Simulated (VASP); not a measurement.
Level of theory: LDA (Ceperley-Alder, Perdew-Zunger), VASP's LDA PAW potentials (set 64) (plane waves; VASP).

Input for VASP

**POSCAR**
```
SnS2
1
    1.8155862773    -3.1446879496     0.0000000000
    1.8155862773     3.1446879496    -0.0000000000
    0.0000000000     0.0000000000     5.7099782811
Sn S
1 2
Direct
  0.0000000000   1.0000000000   0.0000000000
  0.3333330000   0.6666670000   0.2570227284
  0.6666670000   0.3333330000   0.7429772716
```

**INCAR**
```
SYSTEM = SnS2
PREC = Accurate
ENCUT = 500
EDIFF = 1E-6
NELM = 100
ALGO = Normal
LREAL = .FALSE.
LASPH = .TRUE.
ISMEAR = 0
SIGMA = 0.05
LMAXMIX = 4
LWAVE = .FALSE.
LCHARG = .FALSE.
IBRION = 2
ISIF = 3
NSW = 40
EDIFFG = -0.02
```

### KPOINTS
```
K-points
0
G
7 7 4
0 0 0
```

POTCAR, in this order: Sn_d S (LDA.64 set). Program: vasp_std.

What VASP printed:

OSZICAR:
```
       N       E                     dE             d eps       ncg     rms          rms(c)
DAV:   1     0.199017865886E+03    0.19902E+03   -0.12575E+04   954   0.182E+03
DAV:   2     0.584682973952E+01   -0.19317E+03   -0.18999E+03  1057   0.414E+02
DAV:   3    -0.148766388861E+02   -0.20723E+02   -0.20284E+02  1195   0.124E+02
DAV:   4    -0.155715074551E+02   -0.69487E+00   -0.69373E+00  1186   0.237E+01
DAV:   5    -0.155910453028E+02   -0.19538E-01   -0.19535E-01  1481   0.392E+00    0.890E+00
DAV:   6    -0.151208046611E+02    0.47024E+00   -0.11050E+00  1418   0.121E+01    0.626E+00
DAV:   7    -0.150752472221E+02    0.45557E-01   -0.26982E-01  1256   0.360E+00    0.176E+00
DAV:   8    -0.150705856087E+02    0.46616E-02   -0.25235E-02  1253   0.169E+00    0.605E-01
DAV:   9    -0.150701991420E+02    0.38647E-03   -0.18373E-03  1155   0.351E-01    0.137E-01
DAV:  10    -0.150701905014E+02    0.86406E-05   -0.28810E-04  1310   0.134E-01    0.699E-02
DAV:  11    -0.150701910812E+02   -0.57979E-06   -0.27924E-05  1130   0.355E-02    0.119E-02
DAV:  12    -0.150701906793E+02    0.40189E-06   -0.18326E-06  1028   0.111E-02
   1 F= -.15070191E+02 E0= -.15070191E+02  d E =-.150702E+02
```

OUTCAR:
```
------------------------ aborting loop because EDIFF is reached ----------------------------------------
  FORCE on cell =-STRESS in cart. coord.  units (eV):
  Direction    XX          YY          ZZ          XY          YZ          ZX
  --------------------------------------------------------------------------------------
  Total        0.0024675      0.0024675     -0.0364899      0.0000000      0.0000000      0.0000000
  in kB        0.0606323      0.0606323     -0.8966526      0.0000000      0.0000000      0.0000000
  external PRESSURE =      -0.2584626 kB  Pullay stress =       0.0000000 kB
  volume of cell :       65.20
      direct lattice vectors                 reciprocal lattice vectors
     1.815586277 -3.144687950  0.000000000     0.275393137 -0.158998288  0.000000000
     1.815586277  3.144687950  0.000000000     0.275393137  0.158998288  0.000000000
     0.000000000  0.000000000  5.709978281     0.000000000  0.000000000  0.175132015
  FREE ENERGIE OF THE ION-ELECTRON SYSTEM (eV)
  ---------------------------------------------------
  free  energy   TOTEN  =       -15.0701906793 eV

  energy  without entropy=      -15.0701906793  energy(sigma->0) =      -15.07019068

 reached required accuracy - stopping structural energy minimisation
```
(Selected blocks of OUTCAR.)

The compound is SnS2 in the 1T layered structure. It was relaxed first.
